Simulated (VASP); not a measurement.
Calculation: PBE GGA, VASP's PBE PAW potentials (set 64) (plane waves; VASP).

The input files of a VASP run:

File KPOINTS:
```
Automatic mesh
0
Gamma
11 11 11
0 0 0
```

File POSCAR:
```
HgS
1.0
  0.0000000000   2.8634568762   2.8634568762
  2.8634568762   0.0000000000   2.8634568762
  2.8634568762   2.8634568762   0.0000000000
Hg S
1 1
Cartesian
  0.0000000000   0.0000000000   0.0000000000
  1.4317284381   1.4317284381   1.4317284381
```

INCAR:
```
SYSTEM = HgS
PREC = Accurate
ENCUT = 500
EDIFF = 1E-6
NELM = 100
ALGO = Normal
LREAL = .FALSE.
LASPH = .TRUE.
ISMEAR = 1
SIGMA = 0.1
GGA = PE
LMAXMIX = 6
LWAVE = .FALSE.
LCHARG = .FALSE.
IBRION = 2
ISIF = 3
NSW = 40
EDIFFG = -0.02
PSTRESS = 100
```

POTCAR, in this order: Hg S (PBE.64 set). Program: vasp_std.

Output of the run:

OSZICAR:
```
       N       E                     dE             d eps       ncg     rms          rms(c)
DAV:   1     0.113138364656E+03    0.11314E+03   -0.88863E+03  1496   0.123E+03
DAV:   2    -0.586016888046E-01   -0.11320E+03   -0.10763E+03  1626   0.288E+02
DAV:   3    -0.478291463892E+01   -0.47243E+01   -0.47008E+01  1781   0.605E+01
DAV:   4    -0.482109838033E+01   -0.38184E-01   -0.38168E-01  1636   0.562E+00
DAV:   5    -0.482163344755E+01   -0.53507E-03   -0.53506E-03  1776   0.665E-01    0.130E+01
DAV:   6    -0.437489273089E+01    0.44674E+00   -0.92769E-01  2179   0.154E+01    0.948E+00
DAV:   7    -0.436444045119E+01    0.10452E-01   -0.22538E-01  1516   0.402E+00    0.380E+00
DAV:   8    -0.436189198953E+01    0.25485E-02   -0.28383E-02  1621   0.257E+00    0.355E-01
DAV:   9    -0.436155558429E+01    0.33641E-03   -0.37849E-03  1686   0.109E+00    0.127E-01
DAV:  10    -0.436155127442E+01    0.43099E-05   -0.28397E-04  1576   0.261E-01    0.556E-02
DAV:  11    -0.436156230724E+01   -0.11033E-04   -0.37088E-05  1646   0.579E-02    0.397E-02
DAV:  12    -0.436157380353E+01   -0.11496E-04   -0.22318E-05  1576   0.466E-02    0.214E-02
DAV:  13    -0.436157297058E+01    0.83295E-06   -0.11788E-05  1689   0.474E-02    0.586E-03
DAV:  14    -0.436157301136E+01   -0.40778E-07   -0.10040E-06   913   0.946E-03
   1 F= -.14307381E+01 E0= -.14307879E+01  d E =-.143074E+01
```

### OUTCAR
```
------------------------ aborting loop because EDIFF is reached ----------------------------------------
  FORCE on cell =-STRESS in cart. coord.  units (eV):
  Direction    XX          YY          ZZ          XY          YZ          ZX
  --------------------------------------------------------------------------------------
  Total        2.9178760      2.9178760      2.9178760      0.0000000      0.0000000     -0.0000000
  in kB       99.5578424     99.5578424     99.5578424      0.0000000      0.0000000     -0.0000000
  external PRESSURE =      -0.4421576 kB  Pullay stress =     100.0000000 kB
  volume of cell :       46.96
      direct lattice vectors                 reciprocal lattice vectors
     0.000000000  2.863456876  2.863456876    -0.174614119  0.174614119  0.174614119
     2.863456876  0.000000000  2.863456876     0.174614119 -0.174614119  0.174614119
     2.863456876  2.863456876  0.000000000     0.174614119  0.174614119 -0.174614119
  FREE ENERGIE OF THE ION-ELECTRON SYSTEM (eV)
  ---------------------------------------------------
  free  energy   TOTEN  =        -4.3615730114 eV

  energy  without entropy=       -4.3617224194  energy(sigma->0) =       -4.36162281
  enthalpy is  TOTEN    =        -1.4307381123 eV   P V=        2.9308348990

 reached required accuracy - stopping structural energy minimisation
```
(Selected blocks of OUTCAR.)

The compound is HgS in the zinc blende structure, metacinnabar; cinnabar is the stable form. It was relaxed first under an external pressure of 10 GPa.
